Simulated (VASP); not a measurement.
All values below come from r2SCAN meta-GGA, VASP's PBE PAW potentials (set 64) (plane waves; VASP).

Input for VASP

POSCAR:
```
ZrS2
1
    1.8268094095    -3.1960876116     0.0000000000
    1.8268094095     3.1960876116     0.0000000000
    0.0000000000     0.0000000000     5.9811990494
Zr S
1 2
Direct
  0.0000000000   0.0000000000   0.0000000000
  0.3333330000   0.6666670000   0.2378530909
  0.6666670000   0.3333330000   0.7621469091
```

### INCAR
```
ALGO=Normal
EDIFF=1E-7
ENCUT=480
ISIF=2
ISMEAR=0
LASPH=.TRUE.
LCHARG=.FALSE.
LMAXMIX=4
LMIXTAU=.TRUE.
LREAL=.FALSE.
LWAVE=.FALSE.
METAGGA=R2SCAN
NELM=100
PREC=Accurate
SIGMA=0.05
SYSTEM=ZrS2
```

File KPOINTS:
```
kpoints
0
gamma
 6 6 4
```

POTCAR, in this order: Zr_sv S (PBE.64 set). Program: vasp_std.

Output

File OSZICAR:
```
       N       E                     dE             d eps       ncg     rms          rms(c)
DAV:   1     0.143396211347E+03    0.14340E+03   -0.11891E+04  1504   0.133E+03
DAV:   2    -0.434814057222E+02   -0.18688E+03   -0.18488E+03  1960   0.314E+02
DAV:   3    -0.541084598682E+02   -0.10627E+02   -0.10468E+02  2800   0.688E+01
DAV:   4    -0.543048533040E+02   -0.19639E+00   -0.19630E+00  2032   0.932E+00
DAV:   5    -0.543129149359E+02   -0.80616E-02   -0.80609E-02  2528   0.130E+00    0.188E+01
DAV:   6    -0.465138814450E+02    0.77990E+01   -0.93086E+00  2064   0.227E+01    0.906E+00
DAV:   7    -0.431690381238E+02    0.33448E+01   -0.20515E+00  1784   0.109E+01    0.283E+00
DAV:   8    -0.436309176662E+02   -0.46188E+00   -0.23174E+00  1912   0.104E+01    0.319E+00
DAV:   9    -0.444210540181E+02   -0.79014E+00   -0.19642E-01  1592   0.430E+00    0.165E+00
DAV:  10    -0.441330500745E+02    0.28800E+00   -0.52994E-01  1656   0.639E+00    0.661E-01
DAV:  11    -0.441392615887E+02   -0.62115E-02   -0.19216E-02  1912   0.125E+00    0.327E-01
DAV:  12    -0.441339112963E+02    0.53503E-02   -0.57504E-03  2064   0.558E-01    0.314E-01
DAV:  13    -0.441442880203E+02   -0.10377E-01   -0.91647E-03  1568   0.935E-01    0.116E-01
DAV:  14    -0.441452781988E+02   -0.99018E-03   -0.19265E-03  1656   0.484E-01    0.696E-02
DAV:  15    -0.441450778816E+02    0.20032E-03   -0.10392E-03  1688   0.371E-01    0.321E-02
DAV:  16    -0.441456858706E+02   -0.60799E-03   -0.68217E-04  1760   0.247E-01    0.360E-02
DAV:  17    -0.441456810683E+02    0.48023E-05   -0.66350E-05  1920   0.710E-02    0.111E-02
DAV:  18    -0.441456920269E+02   -0.10959E-04   -0.22634E-05  2072   0.346E-02    0.528E-03
DAV:  19    -0.441456992211E+02   -0.71942E-05   -0.34487E-06  1696   0.206E-02    0.331E-03
DAV:  20    -0.441457007195E+02   -0.14985E-05   -0.61391E-07  1840   0.819E-03    0.209E-03
DAV:  21    -0.441457008764E+02   -0.15688E-06   -0.35054E-08  1232   0.226E-03    0.187E-03
DAV:  22    -0.441457008130E+02    0.63395E-07   -0.10642E-08  1192   0.884E-04
   1 F= -.44145701E+02 E0= -.44145701E+02  d E =-.223605E-20
```

**OUTCAR**
```
------------------------ aborting loop because EDIFF is reached ----------------------------------------
  FORCE on cell =-STRESS in cart. coord.  units (eV):
  Direction    XX          YY          ZZ          XY          YZ          ZX
  --------------------------------------------------------------------------------------
  Total        1.1446254      0.5716119      0.8436660      0.0000000      0.1139584      0.0000000
  in kB       26.2569215     13.1123841     19.3531185      0.0000000      2.6141281      0.0000000
  external PRESSURE =      19.5741414 kB  Pullay stress =       0.0000000 kB
  volume of cell :       69.84
      direct lattice vectors                 reciprocal lattice vectors
     1.826809410 -3.196087612  0.000000000     0.273701240 -0.156441268  0.000000000
     1.826809410  3.196087612  0.000000000     0.273701240  0.156441268  0.000000000
     0.000000000  0.000000000  5.981199049     0.000000000  0.000000000  0.167190557
 POSITION                                       TOTAL-FORCE (eV/Angst)
 -----------------------------------------------------------------------------------
      0.00000      0.00000      0.00000         0.000000      0.000000      0.000000
      1.82681      1.06536      1.42265         0.000000      0.038427      0.250136
      1.82681     -1.06536      4.55855         0.000000     -0.038427     -0.250136
 -----------------------------------------------------------------------------------
    total drift:                               -0.000000     -0.000000      0.000000
  FREE ENERGIE OF THE ION-ELECTRON SYSTEM (eV)
  ---------------------------------------------------
  free  energy   TOTEN  =       -44.1457008130 eV

  energy  without entropy=      -44.1457008130  energy(sigma->0) =      -44.14570081
```
(Selected blocks of OUTCAR.)

The compound is ZrS2 in the 1T layered structure. This cell was strained or had an atom moved on purpose.
